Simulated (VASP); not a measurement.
Data:

```
CELL_PARAMETERS angstrom
      3.75430     0.00000     0.00000
     -1.87715     3.25132     0.00000
      0.00000     0.00000     6.25808
ATOMIC_POSITIONS crystal
  Cu 0.33333 0.66667 0.00414
  Cu 0.66667 0.33333 0.50414
  Cl 0.33333 0.66667 0.37086
  Cl 0.66667 0.33333 0.87086
```

Level of theory: r2SCAN meta-GGA, VASP's PBE PAW potentials (set 64) (plane waves; VASP). Run with 400 eV cut-off, 8×8×4 Γ-centred mesh, tetrahedra with Blöchl corrections, potentials Cu Cl.

Task: Give the energies of bands 8 to 21 at the high-symmetry points, in eV from the valence-band maximum.

Result: 
```json
[
 {"band": "8", "Γ": "-5.25", "M": "-5.32", "K": "-5.78", "A": "-5.27", "L": "-5.37", "H": "-5.30"},
 {"band": "9", "Γ": "-1.69", "M": "-1.81", "K": "-1.84", "A": "-1.57", "L": "-1.54", "H": "-1.74"},
 {"band": "10", "Γ": "-1.69", "M": "-1.73", "K": "-1.76", "A": "-1.57", "L": "-1.54", "H": "-1.74"},
 {"band": "11", "Γ": "-1.51", "M": "-1.48", "K": "-1.76", "A": "-1.57", "L": "-1.47", "H": "-1.50"},
 {"band": "12", "Γ": "-1.49", "M": "-1.44", "K": "-1.65", "A": "-1.57", "L": "-1.47", "H": "-1.50"},
 {"band": "13", "Γ": "-1.49", "M": "-1.42", "K": "-1.34", "A": "-0.91", "L": "-1.45", "H": "-1.27"},
 {"band": "14", "Γ": "-0.64", "M": "-1.38", "K": "-1.12", "A": "-0.91", "L": "-1.45", "H": "-1.27"},
 {"band": "15", "Γ": "-0.64", "M": "-1.24", "K": "-1.12", "A": "-0.35", "L": "-0.95", "H": "-1.19"},
 {"band": "16", "Γ": "-0.05", "M": "-1.17", "K": "-0.95", "A": "-0.35", "L": "-0.95", "H": "-1.19"},
 {"band": "17", "Γ": "0.00", "M": "-0.67", "K": "-0.91", "A": "-0.35", "L": "-0.88", "H": "-0.85"},
 {"band": "18", "Γ": "0.00", "M": "-0.54", "K": "-0.91", "A": "-0.35", "L": "-0.88", "H": "-0.85"},
 {"band": "19", "Γ": "1.01", "M": "3.90", "K": "4.48", "A": "2.77", "L": "3.66", "H": "4.90"},
 {"band": "20", "Γ": "3.37", "M": "4.42", "K": "5.42", "A": "2.77", "L": "3.66", "H": "4.90"},
 {"band": "21", "Γ": "7.20", "M": "4.95", "K": "5.42", "A": "6.34", "L": "5.84", "H": "5.86"}
]
```

The gap is direct, 1.01 eV, from the valence maximum at Γ to the conduction minimum at Γ.

The structure was generated: CuCl was put into the wurtzite type (P6_3mc), which need not be its known phase. It was relaxed first.
